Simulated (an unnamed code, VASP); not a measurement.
# TiSeS in two plane-wave programs, part 2 of 2

Aim: how closely do two programs agree when they are given the same cell, functional and k mesh? Of the first pair: The cell is taken from a series of runs on this material, whose earlier steps may have relaxed, scaled, displaced or heated it; both programs get it as it stands.

VASP 6.6.1 and the unnamed code.

So far. Step 4 (Comparison): The forces differ by 12 meV/Å r.m.s., which is 1.9 % of the r.m.s. force of 0.657 eV/Å (both taken over all components). Where the cell holds vacuum, a pressure given here is an average over it and none of the material.

## (6) VASP: single point, PBEsol, start cell, pair 2

Level of this step: PBEsol, no spin polarisation; plane waves and PAW (Ti_sv, S, Se) (VASP).

The same cell, functional, mesh and smearing now go to VASP, with its own data sets.

File INCAR:

```
SYSTEM = TiSeS
PREC = Accurate
ENCUT = 400
EDIFF = 1E-06
NELM = 120
ISMEAR = 1
SIGMA = 0.2
LREAL = .FALSE.
ALGO = Normal
GGA = PS
NBANDS = 18
LASPH = .TRUE.
LORBIT = 11
LWAVE = .FALSE.
LCHARG = .FALSE.
ISIF = 2
LDIPOL = .TRUE.
IDIPOL = 3
DIPOL = 0.5 0.5 0.332
LVHAR = .TRUE.
GGA_COMPAT = .FALSE.
NELMDL = -8
KPAR = 2
```

File POSCAR:

```
TiSeS
1.0
    3.3076470199      0.0000000000      0.0000000000
   -1.6538235100      2.8645063459      0.0000000000
    0.0000000000      0.0000000000     30.0000000000
Ti S Se
1 1 1
Direct
    0.0000000000      0.0000000000      0.3352471000
    0.3333333333      0.6666666667      0.3812102333
    0.6666666667      0.3333333333      0.2802093000
```

File KPOINTS:

```
Automatic mesh
0
Gamma
15 15 1
0 0 0
```

The projector-augmented-wave data sets are Ti_sv, S and Se (PBE family, release 64).

Started as:

```console
> mpirun -np 2 vasp_std
```

Numbers of over 12 decimals in the logs are rounded to 6 here.

The log of the run:

```text
[banner, memory and clock lines left out]
running    2 mpi-ranks, on    1 nodes
[...]
[... a notice as in an earlier step ...]

 LDA part: xc-table for (Slater+PW92), standard interpolation
 POSCAR, INCAR and KPOINTS ok, starting setup
[...]
entering main loop
       N       E                     dE             d eps       ncg     rms          rms(c)
DAV:   1     0.161463660912E+03    0.16146E+03   -0.98383E+03  1188   0.837E+02
DAV:   2     0.444360422482E+00   -0.16102E+03   -0.15765E+03  1332   0.235E+02
DAV:   3    -0.220551887579E+02   -0.22500E+02   -0.22298E+02  1664   0.810E+01
DAV:   4    -0.230625240394E+02   -0.10073E+01   -0.10052E+01  1374   0.165E+01
[...]
DAV:  27    -0.201901753681E+02   -0.54215E-05   -0.22886E-07   900   0.176E-03    0.505E-04
DAV:  28    -0.201901771463E+02   -0.17782E-05   -0.28210E-08   830   0.834E-04    0.210E-04
DAV:  29    -0.201901779488E+02   -0.80255E-06   -0.18504E-08   752   0.563E-04
   1 F= -.20190178E+02 E0= -.20190826E+02  d E =0.194411E-02
```

Parts of OUTCAR (step 6):

```text
  Total        1.9021871      1.9021871      0.5787981     -0.0000000      0.0000000     -0.0000000
  in kB       10.7219459     10.7219459      3.2624772     -0.0000000      0.0000000     -0.0000000
  external PRESSURE =       8.2354564 kB  Pullay stress =       0.0000000 kB

 POSITION                                       TOTAL-FORCE (eV/Angst)
 -----------------------------------------------------------------------------------
      0.00000      0.00000     10.05741         0.000000      0.000000     -0.019106
     -0.00000      1.90967     11.43631        -0.000000      0.000000      0.234044
      1.65382      0.95484      8.40628        -0.000000     -0.000000     -0.214938
 -----------------------------------------------------------------------------------
    total drift:                               -0.000000     -0.000000     -0.000141

  FREE ENERGIE OF THE ION-ELECTRON SYSTEM (eV)
  ---------------------------------------------------
  free  energy   TOTEN  =       -20.1901779488 eV

  energy  without entropy=      -20.1921220628  energy(sigma->0) =      -20.19082599

[... 3 further parts left out ...]
[key lines of the parts left out:]
E-fermi :  -3.1185
```

The run ends at a pressure of 0.82 GPa, with forces up to 0.23 eV/Å.

## (7) Differences

What differs besides the data sets and the points named for the pairs above, as far as they apply: the data sets hold 34 valence electrons in the unnamed code (on its PAW soft_1 files) and 24 in VASP. Total energies have different zeros and are not compared.

Forces (eV/Å; atoms numbered as in POSCAR):

```
atom       unnamed x, y, z          VASP x, y, z
 Ti1  0.000, 0.000, -0.028  0.000, 0.000, -0.019
  S2   0.000, 0.000, 0.208   0.000, 0.000, 0.234
 Se3  0.000, 0.000, -0.179  0.000, 0.000, -0.215
```

The forces differ by 15 meV/Å r.m.s., which is 14.2 % of the r.m.s. force of 0.106 eV/Å (both taken over all components). Where the cell holds vacuum, a pressure given here is an average over it and none of the material.

## (8) Other set-ups

Further runs change the set-up of one program: the unnamed code's method, potentials or start, or VASP's data sets, cutoff or form of LDA. The table gives that difference for each run.

```
                                                              run  r.m.s. force difference (meV/Å)
                                                         as above                               15
VASP with the data sets Ti, S and Se_sv_GW and a cutoff of 620 eV                               44
```

## (9) the unnamed code: relaxation, PBEsol

The two programs are compared at the cell with which this relaxation starts, whose forces are those of its first step.

The structure compared here is the start of the unnamed-code relaxation; VASP solves that cell, so the two are compared at the walk's first step.

File input.yaml:

```yaml
crystal:
  lattice:
    - [3.3417464737, 0.0, 0.0]
    - [-1.6708732369, 2.8940373392, 0.0]
    - [0.0, 0.0, 30.0]
  atoms:
    - { symbol: Ti, position: [0.0, 0.0, 0.335277385] }
    - { symbol: S, position: [0.3333333333, 0.6666666667, 0.3806791635] }
    - { symbol: Se, position: [0.6666666667, 0.3333333333, 0.2807101182] }
  periodic: [true, true, false]
kpoints:
  mp_grid: { grid: [15, 15, 1] }
hamiltonian:
  xc: pbesol
  pseudopotentials: { kind: paw, paw: { folder: soft_1 }, xc_functional: pbe }
scf:
  occupations: { method: methfessel_paxton, width: 0.2 }
output:
  forces: true
  stress: true
  eigenvalues: true
relax:
  adjacent_minimum: "off"
  f_tol: 0.001
  max_steps: 60
```

Started as:

```console
> dft run input.yaml --threads 8 --pin off --max-ram 16384MiB --backend cpu --events-out ev --progress --plain --runs-dir out
```

The log of the run:

```text
[...]
Crystal: 3 atoms, lattice volume = 290.134 Å³
Basis set: ecut = 420 eV, 5741 PW (Γ), exchange–correlation on 48×48×432 points (8 copies of the dense FFT grid, shifted against one another)
Bands: 21, of which v1, the nominal top of the filled ones, is band 17 counted from 1 (16 counted from 0)
Symmetry: 6 space group operations
[...]
--- Relaxed structure (5 steps of the walk, 5 accepted, 0 SCFs on fresh bases) ---
  F+E_penalty+E_count = -8786.68285385 eV   max|allowed force component| = 5.589e-5 eV/Å
  cell:  # Å, volume = 290.1342 Å³
    - [3.341746, 2.8867267606714696e-11, 0.0]
    - [-1.670873, 2.894037, 0.0]
    - [0.0, 0.0, 30.0]
  atoms:
    - { symbol: Ti, position: [0, 0, 0.335247] }
    - { symbol: S, position: [0.333333, 0.666667, 0.381210] }
    - { symbol: Se, position: [0.666667, 0.333333, 0.280209] }
[key lines of the parts left out:]
SCF converged after 5 iterations
Free energy (F): -8786.682854 eV
Fermi energy:    -5.390583 eV
P = ½ c Tr σ = 1.7762 N/m
```

Elapsed: 8.9 s, on 8 threads of Intel Xeon Platinum 8581C at 2.10GHz (Emerald Rapids), shared host; peak memory 0.87 GiB.

## (10) VASP: single point, PBEsol, start cell, pair 3

The same cell, functional, mesh and smearing now go to VASP, with its own data sets.

INCAR is that of step 6.

File POSCAR:

```
TiSeS
1.0
    3.3417464737      0.0000000000      0.0000000000
   -1.6708732369      2.8940373392      0.0000000000
    0.0000000000      0.0000000000     30.0000000000
Ti S Se
1 1 1
Direct
    0.0000000000      0.0000000000      0.3352774000
    0.3333333333      0.6666666667      0.3806791667
    0.6666666667      0.3333333333      0.2807101333
```

KPOINTS is that of step 6.

Started as:

```console
> mpirun -np 2 vasp_std
```

The log of the run:

```text
[... set-up lines as in an earlier step ...]
 entering main loop
       N       E                     dE             d eps       ncg     rms          rms(c)
DAV:   1     0.156688306779E+03    0.15669E+03   -0.97681E+03  1204   0.831E+02
DAV:   2    -0.418584206338E+00   -0.15711E+03   -0.15382E+03  1326   0.231E+02
DAV:   3    -0.223112502910E+02   -0.21893E+02   -0.21741E+02  1700   0.795E+01
DAV:   4    -0.232006538024E+02   -0.88940E+00   -0.88708E+00  1302   0.154E+01
[...]
DAV:  27    -0.202184710489E+02   -0.51722E-05   -0.21993E-07   900   0.201E-03    0.489E-04
DAV:  28    -0.202184729881E+02   -0.19392E-05   -0.37194E-08   818   0.842E-04    0.298E-04
DAV:  29    -0.202184736520E+02   -0.66396E-06   -0.19284E-08   676   0.745E-04
   1 F= -.20218474E+02 E0= -.20219016E+02  d E =0.162641E-02
```

Parts of OUTCAR (step 10):

```text
  Total        1.3359883      1.3359883      0.5600874     -0.0000000     -0.0000000     -0.0000000
  in kB        7.3775871      7.3775871      3.0929117     -0.0000000     -0.0000000     -0.0000000
  external PRESSURE =       5.9493619 kB  Pullay stress =       0.0000000 kB

 POSITION                                       TOTAL-FORCE (eV/Angst)
 -----------------------------------------------------------------------------------
      0.00000      0.00000     10.05832         0.000000     -0.000000     -0.020746
     -0.00000      1.92936     11.42038        -0.000000      0.000000      0.230431
      1.67087      0.96468      8.42130         0.000000     -0.000000     -0.209685
 -----------------------------------------------------------------------------------
    total drift:                               -0.000000     -0.000000      0.000121

  FREE ENERGIE OF THE ION-ELECTRON SYSTEM (eV)
  ---------------------------------------------------
  free  energy   TOTEN  =       -20.2184736520 eV

  energy  without entropy=      -20.2201000615  energy(sigma->0) =      -20.21901579

[... 1 part as in an earlier step ...]

[... 2 further parts left out ...]
[key lines of the parts left out:]
E-fermi :  -3.1838
```

The run ends at a pressure of 0.59 GPa, with forces up to 0.23 eV/Å.

## (11) Side by side

What differs besides the data sets and the points named for the pairs above, as far as they apply: the data sets hold 34 valence electrons in the unnamed code (on its PAW soft_1 files) and 24 in VASP. Total energies have different zeros and are not compared.

Forces (eV/Å; atoms numbered as in POSCAR):

```
atom       unnamed x, y, z          VASP x, y, z
 Ti1  0.000, 0.000, -0.029  0.000, 0.000, -0.021
  S2   0.000, 0.000, 0.204   0.000, 0.000, 0.230
 Se3  0.000, 0.000, -0.175  0.000, 0.000, -0.210
```

The forces differ by 15 meV/Å r.m.s., which is 14.2 % of the r.m.s. force of 0.104 eV/Å (both taken over all components). Where the cell holds vacuum, a pressure given here is an average over it and none of the material.

## (12) Results

```yaml
r_m_s_force_difference_single_point_pbesol_pair_1: 1.9 % of the r.m.s. force
r_m_s_force_difference_single_point_pbesol_start_cell_pair_2: 15 meV/Å
r_m_s_force_difference_single_point_pbesol_start_cell_pair_3: 15 meV/Å
```

In words: The r.m.s. force difference is 15 meV/Å (single point, PBEsol, start cell, pair 2), beyond the 12 meV/Å picked in this series as the mark of a large difference. The data sets hold unlike numbers of valence electrons (34 in the unnamed code and 24 in VASP), so part of the differences may come from the potentials. Single point, PBEsol, start cell, pair 2, VASP with the data sets Ti, S and Se_sv_GW and a cutoff of 620 eV: r.m.s. force difference goes from 15 to 44 meV/Å. What causes the difference of the single point, PBEsol, start cell, pair 3 pair stays open here. 12 further pairs of this series are not shown here. How closely two codes agree says nothing of how well the functional describes the real material.

[Lines on the potential files, build, host, timing and source positions are cut from VASP's logs without a mark.]

[Logs are printed without paths, hosts, clocks, repeated set-up lines and the standing remarks that a program may print on its own settings, such as how far it seeks lower states.]

[Hosts, paths, dates, database ids (printed as entryN), source tags and the programs' standing remarks are cut or masked in the printed files.]

[VASP runs that did not converge can be left out without a line of their own.]
